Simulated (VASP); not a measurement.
# BiF4 (P4/mmm) in VASP: single point with PBE

Aim: the single point of BiF4 with PBE.

All numbers are computed with VASP 6.6.1; they aren't measurements. Logs are shortened: lines on timing, memory, paths and dates and some standing lists are left out, and cuts for length are marked.

## (1) The undisturbed crystal

The structure is tetragonal, space group P4/mmm (No. 123). The conventional cell has a = 3.516 Å, b = 3.516 Å, c = 7.910 Å, α = 90.00°, β = 90.00°, γ = 90.00°. Bi (site symmetry 4/mmm) has 4 F at 2.49 Å as nearest neighbours. F (site symmetry 4mm) has 1 F at 1.72 Å as nearest neighbours. F (site symmetry 4/mmm) is surrounded by 2 F at 1.72 Å. F (site symmetry 4/mmm) has 2 F at 2.24 Å and 4 Bi at 2.49 Å as nearest neighbours.

The cell was built by a generator and needn't be a form met in nature.

## (2) Single point, PBE (random cell by space group and Wyckoff sites (P4/mmm, No. 123))

Contents of INCAR:

```
SYSTEM = BiF4
PREC = Accurate
ENCUT = 520
EDIFF = 1E-6
ISMEAR = 0
SIGMA = 0.1
LREAL = .FALSE.
LASPH = .TRUE.
NELM = 100
ALGO = Normal
ISIF = 2
LWAVE = .FALSE.
LCHARG = .FALSE.
GGA = PE
NBANDS = 30
```

Contents of KPOINTS:

```
regular mesh
0
G
  10 10 6
  0 0 0
```

Contents of POSCAR:

```
BiF4
1.0
    3.5159906178      0.0000000000      0.0000000000
    0.0000000000      3.5159906178      0.0000000000
    0.0000000000      0.0000000000      7.9095265892
Bi F
1 4
Direct
    0.5000000000      0.5000000000      0.0000000000
    0.0000000000      0.0000000000      0.2829495118
    0.0000000000      0.0000000000      0.7170504882
    0.0000000000      0.0000000000      0.5000000000
    0.0000000000      0.0000000000      0.0000000000
```

Potentials or basis: VASP PAW PBE potentials, release 64 (Bi_d, F).

Launch:

```console
$ cat potpaw_PBE.64/Bi_d/POTCAR potpaw_PBE.64/F/POTCAR > POTCAR
$ mpirun -np 1 vasp_std > vasp.out
```

OUTCAR:

```text
SYSTEM = BiF4
   PREC = Accurate
   ENCUT = 520
   EDIFF = 1E-6
   ISMEAR = 0
   LREAL = .FALSE.
   LASPH = .TRUE.
   NELM = 100
   ISIF = 2
   GGA = PE

 ion  position               nearest neighbor table
   1  0.500  0.500  0.000-   5 2.49   5 2.49   5 2.49   5 2.49
   2  0.000  0.000  0.283-   4 1.72
   3  0.000  0.000  0.717-   4 1.72
   4  0.000  0.000  0.500-   2 1.72   3 1.72
   5  0.000  0.000  0.000-   1 2.49   1 2.49   1 2.49   1 2.49

  LATTYP: Found a simple tetragonal cell.
 ALAT       =     3.5159906178
 C/A-ratio  =     2.2495869440

  Lattice vectors:

 A1 = (   3.5159906178,   0.0000000000,   0.0000000000)
 A2 = (   0.0000000000,   3.5159906178,   0.0000000000)
 A3 = (   0.0000000000,   0.0000000000,   7.9095265892)

Analysis of symmetry for initial positions (statically):
=====================================================================
 Subroutine PRICEL returns:
 Original cell was already a primitive cell.

 Routine SETGRP: Setting up the symmetry group for a
 simple tetragonal supercell.

 Subroutine GETGRP returns: Found 16 space group operations
 (whereof 16 operations were pure point group operations)
 out of a pool of 16 trial point group operations.

The static configuration has the point symmetry D_4h.

Analysis of symmetry for dynamics (positions and initial velocities):
=====================================================================
 Subroutine PRICEL returns:
 Original cell was already a primitive cell.

 Routine SETGRP: Setting up the symmetry group for a
 simple tetragonal supercell.

 Subroutine GETGRP returns: Found 16 space group operations
 (whereof 16 operations were pure point group operations)
 out of a pool of 16 trial point group operations.

The dynamic configuration has the point symmetry D_4h.

 Subroutine INISYM returns: Found 16 space group operations
 (whereof 16 operations are pure point group operations),
 and found     1 'primitive' translations

----------------------------------------------------------------------------------------

                                     Primitive cell

  volume of cell :      97.7791

  direct lattice vectors                    reciprocal lattice vectors
     3.515990618  0.000000000  0.000000000     0.284414866  0.000000000  0.000000000
[... 87 lines left out ...]
   LNONCOLLINEAR =      F non collinear calculations
   LSORBIT =      F    spin-orbit coupling
   LASPH  =      T    aspherical Exc in radial PAW
   ENCUT  =  520.0 eV  38.22 Ry    6.18 a.u.   6.54  6.54 14.71*2*pi/ulx,y,z
   NELM   =    100;   NELMIN=  2; NELMDL= -5     # of ELM steps
   EDIFF  = 0.1E-05   stopping-criterion for ELM
   LREAL  =      F    real-space projection
   EDIFFG = 0.1E-04   stopping-criterion for IOM
   NSW    =      0    number of steps for IOM
   IBRION =     -1    ionic relax: 0-MD 1-quasi-New 2-CG
   NFREE  =      0    steps in history (QN), initial steepest desc. (CG)
   ISIF   =      2    stress and relaxation
   ISYM   =      2    0-nonsym 1-usesym 2-fastsym
   POTIM  = 0.5000    time-step for ionic-motion
   TEBEG  =    0.0;   TEEND  =   0.0 temperature during run
   PSTRESS=    0.0 pullay stress
   NELECT =      43.0000    total number of electrons
   NUPDOWN=      -1.0000    fix difference up-down
   EMIN   =  10.00;   EMAX   =-10.00  energy-range for DOS
   EFERMI =   0.00;   METHOD = LEGACY
   ISMEAR =     0;   SIGMA  =   0.10  broadening in eV -4-tet -1-fermi 0-gaus
   EFERMI_NEDOS =   21; number of points for ismear=-14 and -15
   IALGO  =     38    algorithm
   IMIX   =      4    mixing-type and parameters
     AMIX     =   0.40;   BMIX     =  1.00
     AMIX_MAG =   1.60;   BMIX_MAG =  1.00
  volume/ion in A,a.u.               =      19.56       131.97
  Fermi-wavevector in a.u.,A,eV,Ry     =   1.244942  2.352599 21.087395  1.549880
  Thomas-Fermi vector in A             =   2.379186
   LORBIT       =      0    0 simple, 1 ext, 2 COOP (PROOUT), +10 PAW based schemes
   GGA     = PE    functional components
   LHFCALC =     F    Hartree Fock is set to
   AEXX    =    0.0000 exact exchange contribution
   IVDW    =     0    specifies the selected vdW correction
   LEPSILON=     F    determine dielectric tensor
   LRPA    =     F    only Hartree local field effects (RPA)
 non-spin polarized calculation
 Gauss-broadening in eV      SIGMA  =   0.10
  energy-cutoff  :      520.00
  volume of cell :       97.78
 maximum number of plane-waves:      2666
 NGX is ok and might be reduce to    28
   NGX = 13   NGY = 13   NGZ = 29

 number of electron      43.0000007 magnetization

 Free energy of the ion-electron system (eV)
  ---------------------------------------------------
  ext. energy  EPLUGINS =         0.00000000
  ---------------------------------------------------
  free energy    TOTEN  =       -14.26840720 eV

  energy without entropy =      -14.25812687  energy(sigma->0) =      -14.26326704

 E-fermi :   0.2904     XC(G=0):  -8.1269

 val. band max:        0.2816892622   @ k =   0.3000   0.1000   0.5000
 cond. band min:       0.2944518224   @ k =   0.2000   0.0000   0.5000
 fundamental gap:      0.0127625602
 Fermi energy:         0.2903714971

 k-point     1 :       0.0000    0.0000    0.0000
  band No.  band energies     occupation
      1     -24.9083      2.00000
      2     -24.2837      2.00000
      3     -24.1375      2.00000
      4     -24.1375      2.00000
      5     -24.1147      2.00000
      6     -23.7586      2.00000
[... 781 lines left out ...]
     29      10.9051      0.00000
     30      13.1718      0.00000

 [... further k-points ...]
[... 5 lines left out ...]
  --------------------------------------------------------------------------------------
  -------------------------------------------------------------------------------------
  Total       -0.1715427     -0.1715427     -0.1619589      0.0000000     -0.0000000      0.0000000
  in kB       -2.8108444     -2.8108444     -2.6538073      0.0000000     -0.0000000      0.0000000
  external PRESSURE =      -2.7584987 kB  Pullay stress =       0.0000000 kB

 VOLUME and BASIS-vectors are now :
 -----------------------------------------------------------------------------
  energy-cutoff  :      520.00
  volume of cell :       97.78
      direct lattice vectors                 reciprocal lattice vectors
     3.515990618  0.000000000  0.000000000     0.284414866  0.000000000  0.000000000
     0.000000000  3.515990618  0.000000000     0.000000000  0.284414866  0.000000000
     0.000000000  0.000000000  7.909526589     0.000000000  0.000000000  0.126429817

 POSITION                                       TOTAL-FORCE (eV/Angst)
 -----------------------------------------------------------------------------------
      1.75800      1.75800      0.00000         0.000000      0.000000      0.000000
      0.00000      0.00000      2.23800         0.000000      0.000000     -0.008788
      0.00000      0.00000      5.67153        -0.000000      0.000000      0.008788
      0.00000      0.00000      3.95476         0.000000      0.000000      0.000000
      0.00000      0.00000      0.00000         0.000000      0.000000      0.000000
 -----------------------------------------------------------------------------------
    total drift:                                0.000000      0.000000     -0.000000

  FREE ENERGIE OF THE ION-ELECTRON SYSTEM (eV)
  ---------------------------------------------------
  free  energy   TOTEN  =       -14.2684072030 eV

  energy  without entropy=      -14.2581268735  energy(sigma->0) =      -14.26326704
```

Wall time 2.9 min (1 thread of Intel Xeon Platinum 8259CL at 2.50GHz (Skylake/Cascade Lake), shared host); peak memory 0.33 GiB.

Results:

* Free energy: -14.2684 eV
* Pressure: -0.3 GPa
* Largest force: 0.009 eV/Å
* Band gap on the k mesh: none (metal or under the smearing width)

Forces in eV/Å, atoms in the order of the input:
```
Bi   0.000  0.000  0.000
F    0.000  0.000 -0.009
F    0.000  0.000  0.009
F    0.000  0.000  0.000
F    0.000  0.000  0.000
```

Caveat: spin-orbit coupling is left out, which moves the levels of the heavy elements; an odd number of electrons without spin polarisation forces a metal; a magnetic or distorted state may lie lower.
